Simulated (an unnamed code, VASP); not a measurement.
# MgH2: VASP beside the unnamed code, part 2 of 3

One calculation is typed for both programs; each brings its own data sets. How far apart do they land? The cell is generated by rule, not measured, and may not be a known phase. The cell is taken from a series of runs on this material, whose earlier steps may have relaxed, scaled, displaced or heated it; both programs get it as it stands.

VASP 6.6.1 and the unnamed code.

So far: Starting point; VASP: zone-centre phonons, LDA, pair 1.

## 2. VASP: zone-centre phonons, LDA, pair 1 (continued)

Level of this step: LDA; plane waves and PAW (Mg, H); invented cell (VASP).

Numbers of over 12 decimals in the logs are rounded to 6 here.

Parts of OUTCAR (step 2):

```text
ion  position               nearest neighbor table
   1  0.000  0.000  0.000-   2 1.95   3 1.95   2 1.95   3 1.95   3 1.95   2 1.95
   2  0.333  0.667  0.223-   1 1.95   1 1.95   1 1.95
   3  0.667  0.333  0.777-   1 1.95   1 1.95   1 1.95

  LATTYP: Found a hexagonal cell.
 ALAT       =     2.9672161251
 C/A-ratio  =     1.4104945632

 Subroutine GETGRP returns: Found 12 space group operations
 (whereof 12 operations were pure point group operations)

The static configuration has the point symmetry D_3d.

 Found     81 irreducible k-points:

   k-points           NKPTS =     81   k-points in BZ     NKDIM =     81   number of bands    NBANDS=      8

   dimension x,y,z NGX =    24 NGY =   24 NGZ =   36
   dimension x,y,z NGXF=    48 NGYF=   48 NGZF=   72

   ENCUT  =  600.0 eV  44.10 Ry    6.64 a.u.   5.93  5.93  8.36*2*pi/ulx,y,z

   NELECT =       4.0000    total number of electrons

 k-points in reciprocal lattice and weights: Automatic mesh
   0.00000000  0.00000000  0.00000000       0.002
   0.11111111 -0.00000000  0.00000000       0.009
   0.22222222  0.00000000  0.00000000       0.009
   0.33333333 -0.00000000  0.00000000       0.009
   0.44444444  0.00000000  0.00000000       0.009
   0.11111111  0.11111111  0.00000000       0.009
   0.22222222  0.11111111  0.00000000       0.019
   0.33333333  0.11111111  0.00000000       0.019
   0.44444444  0.11111111  0.00000000       0.009
[...]
0.33333333  0.22222222  0.50000000       0.019
   0.33333333  0.33333333  0.50000000       0.003

 average (electrostatic) potential at core
       1 -40.3904       2 -34.4292       3 -34.4292

  Total       -0.0676410     -0.0676410     -0.0556975      0.0000000      0.0000000     -0.0000000
  in kB       -3.3960241     -3.3960241     -2.7963831      0.0000000      0.0000000     -0.0000000
  external PRESSURE =      -3.1961438 kB  Pullay stress =       0.0000000 kB

  energy-cutoff  :      600.00
  volume of cell :       31.91
      direct lattice vectors                 reciprocal lattice vectors
     2.967216125  0.000000000  0.000000000     0.337016233  0.194576413  0.000000000
    -1.483608063  2.569684543  0.000000000     0.000000000  0.389152825  0.000000000
     0.000000000  0.000000000  4.185242212     0.000000000  0.000000000  0.238934797

 POSITION                                       TOTAL-FORCE (eV/Angst)
 -----------------------------------------------------------------------------------
      0.00000      0.00000      0.00000         0.000000      0.000000      0.000000
     -0.00000      1.71312      0.93479         0.000000      0.000000     -0.001287
      1.48361      0.85656      3.25045        -0.000000     -0.000000      0.001287
 -----------------------------------------------------------------------------------
    total drift:                                0.000000     -0.000000      0.000000

 MACROSCOPIC STATIC DIELECTRIC TENSOR (including local field effects in DFT)
 ------------------------------------------------------
           4.148380    -0.000000     0.000000
          -0.000000     4.148380     0.000000
           0.000000     0.000000     3.445257
 ------------------------------------------------------

 PIEZOELECTRIC TENSOR (including local field effects)  for field in x, y, z        (C/m^2)
          XX          YY          ZZ          XY          YZ          ZX
  --------------------------------------------------------------------------------
  x     0.00000     0.00000     0.00000     0.00000     0.00000     0.00000
  y     0.00000     0.00000     0.00000     0.00000     0.00000     0.00000
  z     0.00000     0.00000     0.00000     0.00000     0.00000     0.00000

 BORN EFFECTIVE CHARGES (including local field effects) (in |e|, cummulative output)
 ---------------------------------------------------------------------------------
 ion    1
    1     1.92570    -0.00000    -0.00000
    2    -0.00000     1.92570    -0.00000
    3    -0.00000     0.00000     1.22438
 ion    2
    1    -0.96285     0.00000     0.00000
    2     0.00000    -0.96285     0.00000
    3    -0.00000     0.00000    -0.61219
 ion    3
    1    -0.96285     0.00000    -0.00000
    2     0.00000    -0.96285     0.00000
    3    -0.00000     0.00000    -0.61219

 Eigenvectors and eigenvalues of the dynamical matrix
 ----------------------------------------------------

   1 f  =   33.258006 THz   208.966216 2PiTHz 1109.367673 cm-1   137.544000 meV
             X         Y         Z           dx          dy          dz
      0.000000  0.000000  0.000000    -0.000000    0.000000   -0.000000
     -0.000000  1.713123  0.934795     0.660023   -0.253712    0.000000
      1.483608  0.856562  3.250448    -0.660023    0.253712   -0.000000

   2 f  =   33.258006 THz   208.966216 2PiTHz 1109.367673 cm-1   137.544000 meV
             X         Y         Z           dx          dy          dz
      0.000000  0.000000  0.000000     0.000000    0.000000    0.000000
     -0.000000  1.713123  0.934795    -0.253712   -0.660023    0.000000
      1.483608  0.856562  3.250448     0.253712    0.660023   -0.000000

   3 f  =   31.339325 THz   196.910783 2PiTHz 1045.367343 cm-1   129.608974 meV
             X         Y         Z           dx          dy          dz
      0.000000  0.000000  0.000000    -0.000000    0.000000    0.000000
     -0.000000  1.713123  0.934795     0.000000   -0.000000   -0.707107
      1.483608  0.856562  3.250448    -0.000000    0.000000    0.707107

   4 f  =   25.953592 THz   163.071227 2PiTHz  865.718640 cm-1   107.335383 meV
             X         Y         Z           dx          dy          dz
      0.000000  0.000000  0.000000     0.257384   -0.098941   -0.000000
     -0.000000  1.713123  0.934795    -0.634432    0.243882    0.000000
      1.483608  0.856562  3.250448    -0.634432    0.243882    0.000000

   5 f  =   25.953592 THz   163.071227 2PiTHz  865.718640 cm-1   107.335383 meV
             X         Y         Z           dx          dy          dz
      0.000000  0.000000  0.000000    -0.098941   -0.257384    0.000000
     -0.000000  1.713123  0.934795     0.243882    0.634432   -0.000000
      1.483608  0.856562  3.250448     0.243882    0.634432    0.000000

   6 f  =   25.127370 THz   157.879921 2PiTHz  838.158840 cm-1   103.918405 meV
             X         Y         Z           dx          dy          dz
      0.000000  0.000000  0.000000    -0.000000    0.000000   -0.275764
     -0.000000  1.713123  0.934795     0.000000   -0.000000    0.679689
      1.483608  0.856562  3.250448     0.000000   -0.000000    0.679689

   7 f/i=    0.000220 THz     0.001379 2PiTHz    0.007322 cm-1     0.000908 meV
             X         Y         Z           dx          dy          dz
      0.000000  0.000000  0.000000     0.555678    0.784338    0.000000
     -0.000000  1.713123  0.934795     0.112717    0.159100    0.000000
      1.483608  0.856562  3.250448     0.112717    0.159100    0.000000

   8 f/i=    0.000220 THz     0.001379 2PiTHz    0.007322 cm-1     0.000908 meV
             X         Y         Z           dx          dy          dz
      0.000000  0.000000  0.000000     0.784338   -0.555678    0.000000
     -0.000000  1.713123  0.934795     0.159100   -0.112717    0.000000
      1.483608  0.856562  3.250448     0.159100   -0.112717    0.000000

   9 f/i=    0.000701 THz     0.004404 2PiTHz    0.023379 cm-1     0.002899 meV
             X         Y         Z           dx          dy          dz
      0.000000  0.000000  0.000000    -0.000000   -0.000000    0.961225
     -0.000000  1.713123  0.934795    -0.000000   -0.000000    0.194995
      1.483608  0.856562  3.250448    -0.000000   -0.000000    0.194995

 MACROSCOPIC STATIC DIELECTRIC TENSOR IONIC CONTRIBUTION
 ------------------------------------------------------
           4.128534    -0.000000     0.000000
          -0.000000     4.128534    -0.000000
           0.000000    -0.000000     1.780401
 ------------------------------------------------------

 ELASTIC MODULI CONTR FROM IONIC RELAXATION (kBar)
 Direction    XX          YY          ZZ          XY          YZ          ZX
 --------------------------------------------------------------------------------
 XX        -106.5289   -101.5877   -175.9688      0.0000     29.7565     -0.0000
 YY        -101.5877   -106.5289   -175.9688      0.0000    -29.7565      0.0000
 ZZ        -175.9688   -175.9688   -297.5738      0.0000     -0.0000      0.0000
 XY           0.0000      0.0000      0.0000     -2.4706      0.0000     29.7627
 YZ          29.7565    -29.7565     -0.0000      0.0000   -358.3906      0.0000
 ZX          -0.0000      0.0000      0.0000     29.7627      0.0000   -358.5398
 --------------------------------------------------------------------------------

 PIEZOELECTRIC TENSOR IONIC CONTR  for field in x, y, z        (C/m^2)
          XX          YY          ZZ          XY          YZ          ZX
  --------------------------------------------------------------------------------
  x     0.00000     0.00000     0.00000     0.00000     0.00000    -0.00000
  y    -0.00000    -0.00000    -0.00000     0.00000    -0.00000    -0.00000
  z    -0.00000    -0.00000    -0.00000     0.00000    -0.00000    -0.00000
```

## 3. The unnamed code: zone-centre phonons, LDA, pair 1

The unnamed code runs on its default PAW (the set named soft_2) files.

The same cell, functional (in two slightly different forms) and mesh now go to the unnamed code, which takes its cutoff from its data sets.

input.yaml reads:

```yaml
crystal:
  lattice:
    - [2.9672161251, 0.0, 0.0]
    - [-1.4836080626, 2.5696845428, 0.0]
    - [0.0, 0.0, 4.1852422122]
  atoms:
    - { symbol: Mg, position: [0.0, 0.0, 0.0] }
    - { symbol: H, position: [0.3333333333, 0.6666666667, 0.2233549513] }
    - { symbol: H, position: [0.6666666667, 0.3333333333, 0.7766450487] }
kpoints:
  mp_grid: { grid: [9, 9, 8] }
hamiltonian:
  xc: lda
scf:
  occupations: { method: fixed }
output:
  eigenvalues: true
phonons:
  method: dfpt
  dielectric: true
  rigid_motions: translations
```

Run with:

```bash
$ dft run input.yaml --threads 8 --pin off --max-ram 14336MiB --backend cpu --events-out ev --progress --plain --runs-dir out
```

Output:

```text
Engine: dft, x86_64-unknown-linux-gnu
Pseudopotentials: kind: paw
Pseudopotential: Mg, paw, valence charge 10, recommended cutoff 420 eV (normal), Mg.paw
Pseudopotential: H, paw, valence charge 1, recommended cutoff 420 eV (normal), H.paw
Functional definition: SPW92
  exchange = slater_x
  correlation = pw_c
Crystal: 3 atoms, lattice volume = 31.912 Å³
Basis set: ecut = 420 eV, 613 PW (Γ), exchange–correlation on 40×40×60 points (8 copies of the dense FFT grid, shifted against one another)
Bands: 10, of which v1, the nominal top of the filled ones, is band 6 counted from 1 (5 counted from 0)
Symmetry: 12 space group operations
k-points: 185 of 648 (irreducible under 2 space group operations, time reversal used)
Non-local potential: Mg, projectors of the file, l = 0: 3, l = 1: 2, l = 2: 1
Non-local potential: H, projectors of the file, l = 0: 2, l = 1: 1
PAW form: soft (Blöchl's): semilocal exchange-correlation on the pseudo side does not see the compensation charge
PAW frozen core: Mg, regenerated for the run's functional, and the local potential with it (the file was generated under x = pbe(κ = 0.804, μ = 0.219515), c = pbe(β = 0.066725))
PAW one-centre angular grid: Mg, 110 points (default); XC on 64 Gauss nodes
PAW one-centre angular grid: H, 110 points (default); XC on 64 Gauss nodes
Initial density: superposition of atomic densities (neutral atoms: chi_scale 0, normalization atom), corrected by the library's trained network
Initial wavefunctions: pseudopotential atomic-orbital guess
Functional: x = slater, c = lda
SCF iter   1: F=—  HF=-1933.264504 eV  |F-HF|=—  |Δ(HF+E_count)|=         —  Δρ=1.18e-2  dr2=2.95e-2  ethr=1.77e-3  ⟨swp⟩=4.7  Hψ=10531  notcnv=0  defer=329
preconditioner: auto → none  [insulator: Δε(μ)=3.403 eV  Ē_g=10.882 eV  n_scr=2 (ndim 8)  ℏωp=13.1 eV  f_vac=0.008  ε∞_Penn≈2.5]
SCF iter   2: F=—  HF=-1933.251729 eV  |F-HF|=—  |Δ(HF+E_count)|=   1.28e-2  Δρ=3.82e-3  dr2=3.15e-3  ethr=2.46e-4  ⟨swp⟩=1.6  Hψ=3463  notcnv=0  defer=265
SCF iter   3: F=—  HF=-1933.250337 eV  |F-HF|=—  |Δ(HF+E_count)|=   1.39e-3  Δρ=2.17e-4  dr2=2.76e-5  ethr=2.62e-5  ⟨swp⟩=2.2  Hψ=2742  notcnv=0  defer=366
SCF iter   4: F=—  HF=-1933.250331 eV  |F-HF|=—  |Δ(HF+E_count)|=   6.58e-6  Δρ=9.53e-5  dr2=3.51e-6  ethr=2.30e-7  ⟨swp⟩=1.7  Hψ=2041  notcnv=0  defer=83
SCF iter   5: F=—  HF=-1933.250332 eV  |F-HF|=—  |Δ(HF+E_count)|=   1.26e-6  Δρ=2.85e-5  dr2=4.13e-7  ethr=2.93e-8  ⟨swp⟩=2.5  Hψ=2440  notcnv=0
SCF iter   6: F=—  HF=-1933.250331 eV  |F-HF|=—  |Δ(HF+E_count)|=   6.38e-7  Δρ=1.07e-5  dr2=7.32e-8  ethr=3.44e-9  ⟨swp⟩=1.9  Hψ=2269  notcnv=0
SCF iter   7: F=—  HF=-1933.250331 eV  |F-HF|=—  |Δ(HF+E_count)|=   3.15e-8  Δρ=6.54e-7  dr2=3.34e-10  ethr=6.10e-10  ⟨swp⟩=2.0  Hψ=2115  notcnv=0
SCF iter   8: F=-1933.250331 eV  HF=-1933.250331 eV  |F-HF|=0.00e0  |Δ(HF+E_count)|=  1.22e-10  Δρ=6.25e-8  dr2=1.04e-12  ethr=1.00e-12  ⟨swp⟩=7.0  Hψ=9646  notcnv=0
SCF 1 converged in 8 iterations: F = -1933.250331 eV  dr2 = 1.04e-12
  greatest PAW one-centre occupation: 1.000 electrons in one spin orbital (limit 2), on the Mg atom at site 0 (counted from 0), in its partial waves of l = 1
NSCF: frozen V_eff on 4 k-points
DFPT response loops at Γ: preconditioner auto → none (the input reference at scf.mixing.eps_inf says where Resta's filter doesn't serve); β = 0.50; Broyden in place of MSR1
── the response to a field inside a basis, on 10×10×8 k-points: an SCF that follows is theirs, and a resumed run solves both again ──
Bands: 7, of which v1, the nominal top of the filled ones, is band 6 counted from 1 (5 counted from 0)
k-points: 220 of 800 (irreducible under 4 space group operations)
Initial density: handed on by an earlier stage of this run
Initial wavefunctions: pseudopotential atomic-orbital guess (no wavefunctions were taken with the density)
Eigensolver: Dense (220 Hₖ)
SCF iter   1: F=—  HF=-1933.250725 eV  |F-HF|=—  |Δ(HF+E_count)|=         —  Δρ=2.70e-4  dr2=3.51e-6  ethr=1.00e-1
preconditioner: auto → none  [insulator: Δε(μ)=3.592 eV  Ē_g=7.718 eV  n_scr=2 (ndim 8)  ℏωp=13.1 eV  f_vac=0.001  ε∞_Penn≈3.9]
SCF iter   2: F=—  HF=-1933.250727 eV  |F-HF|=—  |Δ(HF+E_count)|=   2.17e-6  Δρ=1.33e-4  dr2=8.09e-7  ethr=2.92e-8
SCF iter   3: F=-1933.250728 eV  HF=-1933.250728 eV  |F-HF|=8.25e-10  |Δ(HF+E_count)|=   8.21e-7  Δρ=7.11e-6  dr2=3.13e-9  ethr=6.74e-9
SCF 1 converged in 3 iterations: F = -1933.250728 eV  dr2 = 3.13e-9
DFPT response loops at Γ: mixed as the last ones told, above
SCF converged after 8 iterations
Free energy (F): -1933.250331 eV
Harris-Foulkes:  -1933.250331 eV  (|F-HF|=0.00e0)
Internal energy: -1933.250331 eV  (E = F + TS)
E sigma→0 (E₀):  -1933.250331 eV
Fermi energy:    1.509558 eV
--- Per-component energies (eV) ---
  E_band       = -380.640875
  E_kinetic    = 103.558590
  E_local      = -1827.965474  (includes V_loc(G=0)·N_el)
  E_nonlocal   = 98.667807
  E_hartree    = 667.516527
  E_xc         = -46.762344
  E_vxc        = -60.901753  (∫ρ·V_xc dr)
  E_paw        = -271.770669  (= ΣΔE_a)
  E_vpaw       = -29.030749  (= ΣTr[D̂ρ^β])
  E_aug_tail   = -0.002322  (compensation charges beyond the density's cutoff)
  E_ewald      = -656.642926
  E_core_change = 0.150479  (= ΣΔE_core)
  E_smearing   = -0.000000  (= −TS)
  E_closure    = 0.000000  (closes the sum)
  Σ components = -1933.250331   (vs F -1933.250331, Δ=0.00e0)
--- Band table (eV; the first three rows and the last of 185) ---
  k-point 0: bands = ["-71.5607", "-39.0081", "-38.9498", "-38.9498", "-5.2377", "0.8958", "6.5886", "14.5008", "16.1275", "16.1275"]
  k-point 1: bands = ["-71.5607", "-39.0081", "-38.9498", "-38.9498", "-5.1425", "0.4513", "7.2389", "14.5657", "16.1831", "16.1831"]
  k-point 2: bands = ["-71.5607", "-39.0083", "-38.9498", "-38.9498", "-4.8769", "-0.4661", "8.7623", "14.6347", "16.1375", "16.3264"]
  k-point 184: bands = ["-71.5552", "-39.0008", "-38.9962", "-38.9705", "-1.5945", "0.3660", "6.1969", "8.3620", "10.0905", "10.7192"]
--- Phonons (Γ-DFPT): 4 representative perturbations + reference, on 185 of 648 k-points (Σ response iterations 15) ---
  k mesh reduced under 2 symmetry operations, with k and −k counted as one. Each operation leaves every solved perturbation unchanged. A smaller set is not considered because the run solves the response to a homogeneous field
  ASR residual: 3.248e-5 → 0.000e0 eV/Å²; symmetrization residual: 1.636e-7 eV/Å²
  ASR residual per site (eV/Å²): 3.25e-5 1.89e-5 1.89e-5
  Γ frequencies (cm⁻¹): 0.00 0.00 0.00 830.82 858.27 858.27 1037.62 1102.28 1102.28
  ε∞ (high-frequency dielectric tensor):
        4.204854    -0.000000    -0.000000
       -0.000000     4.204854     0.000000
       -0.000000     0.000000     3.457142
  ε⁰ (static dielectric tensor: ions relaxed, cell fixed):
        8.406959    -0.000000    -0.000000
       -0.000000     8.406959     0.000000
       -0.000000     0.000000     5.242186
  ε⁰ − ε∞ (ionic part):
        4.202105    -0.000000    -0.000000
       -0.000000     4.202105     0.000000
       -0.000000     0.000000     1.785044
  softest optical mode at Γ: 830.82 cm⁻¹; the repairs (sum rule, projections) moved no ω² at Γ by more than (2.34 cm⁻¹)²
  Born effective charges Z* (e; rows j = field, columns β = displacement):
    site 0:
         1.93313   -0.00000   -0.00000
        -0.00000    1.93313    0.00000
        -0.00000    0.00000    1.21966
    site 1:
        -0.96657    0.00000    0.00000
         0.00000   -0.96657   -0.00000
         0.00000   -0.00000   -0.60983
    site 2:
        -0.96657    0.00000    0.00000
         0.00000   -0.96657   -0.00000
         0.00000   -0.00000   -0.60983
  Z* charge neutrality: 4.787e-4 e pre-enforcement
  solved inside a basis spanned on kpoints, on 10×10×8 k-points, its susceptibility summed on 14×14×8: ε∞ is read to err by 1.1e-2, Z* by 1.1e-2 e (field_mesh: kpoints solves on kpoints); Z* is corrected for what the basis lacks
  optical modes at Γ without the LO–TO term, one row a degenerate level:
      ω (cm⁻¹)  modes    IR ((D/Å)²/amu)
        830.82      1            18.4354
        858.27      2            92.6259
       1037.62      1             0.0000
       1102.28      2             0.0000
  optical modes at Γ + LO–TO along q̂ = [1.0000, 0.0000, 0.0000]:
      ω (cm⁻¹)  modes    IR ((D/Å)²/amu)
        830.82      1            18.4354
        858.27      1            46.3129
[...]
optical modes at Γ + LO–TO along q̂ = [0.0000, 1.0000, 0.0000]:
      ω (cm⁻¹)  modes    IR ((D/Å)²/amu)
[...]
858.27      1            46.3129
       1037.62      1             0.0000
       1102.28      2             0.0000
       1213.58      1            46.3129
  optical modes at Γ + LO–TO along q̂ = [0.0000, 0.0000, 1.0000]:
      ω (cm⁻¹)  modes    IR ((D/Å)²/amu)
        858.27      2            92.6259
       1023.07      1            18.4354
       1037.62      1             0.0000
       1102.28      2             0.0000
```

The job ended after 9 s (8 threads of Intel Xeon at 2.70GHz, shared host; peak memory 0.6 GiB).

Reading the cycles: dr2 is the Hartree energy of the density residual (eV), the measure of convergence; HF is the Harris–Foulkes estimate of the energy, which meets the free energy F at convergence.

## 4. Differences

Known differences besides the potentials themselves: fixed occupations in the unnamed code, narrow Gaussian smearing in VASP; VASP's response is taken on the typed mesh, the unnamed code refines its own for the field response alone; the data sets hold 12 valence electrons in the unnamed code (on its default PAW (the set named soft_2) files) and 4 in VASP; the cutoff is 420 eV in the unnamed code and 600 eV in VASP; VASP's log shows a relativistic correction to its local exchange, the unnamed code's none. Total energies have different zeros and are not compared.

Compared:

```tsv
quantity	unnamed code	VASP	difference
ε∞ xx	4.20	4.15	+1.36 %
ε∞ yy	4.20	4.15	+1.36 %
ε∞ zz	3.46	3.45	+0.34 %
Born charge of Mg1 (mean of the diagonal) (e)	1.70	1.69	0.00
Born charge of H2 (mean of the diagonal) (e)	-0.85	-0.85	0.00
optical mode 1 (cm⁻¹)	830.8	838.2	-0.88 %
optical mode 2 to 3 (cm⁻¹)	858.3	865.7	-0.86 %
optical mode 4 (cm⁻¹)	1037.6	1045.4	-0.74 %
optical mode 5 to 6 (cm⁻¹)	1102.3	1109.4	-0.64 %
```

Modes are paired by rising frequency, not by their patterns, so a pair may set unlike modes beside each other; they are those without the splitting of longitudinal modes.

(Continued in part 3 of 3.)

[Lines on the potential files, build, host, timing and source positions are cut from VASP's logs without a mark.]

[Logs are printed without paths, hosts, clocks, repeated set-up lines and the standing remarks that a program may print on its own settings, such as how far it seeks lower states.]

[Hosts, paths, dates, database ids (printed as entryN), source tags and the programs' standing remarks are cut or masked in the printed files.]

[VASP runs that did not converge can be left out without a line of their own.]
